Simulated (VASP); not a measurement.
Cost and result of VASP (PAW) for the bulk modulus of Mg$_{2}$Si (antifluorite). Static lattice, third-order Birch-Murnaghan fit over five volumes. The cost counts the five points of the equation of state, each on the mesh and cut-off of its row, so the ratios hold those differences too. With PBE it took about 70 core-seconds. Times come from single runs on busy shared machines, so they are rough: good to a factor of about 2.

| level | k-mesh | cut-off (eV) | bulk modulus (GPa) | cost over PBE |
|---|---|---|---|---|
| LDA | 7×7×7 | 520 | 60.4 | within a factor of 2 |
| PBEsol | 7×7×7 | 520 | (withheld) | within a factor of 2 |
| PBE | 7×7×7 | 520 | 54.8 | reference |
| r2SCAN | 6×6×6 | 520 | 59.2 | about 8 times |
| SCAN | 6×6×6 | 520 | (withheld) | (withheld) |

Problem. Fill in the missing entries.

Solution. 
- PBEsol, bulk modulus (GPa): 56.8
- SCAN, bulk modulus (GPa): 59.9
- SCAN, cost over PBE: about 9 times

Left out are levels that failed, ran on another kind of processor or have no fit band path; at most nine are shown.

The compound is Mg2Si in the antifluorite structure.
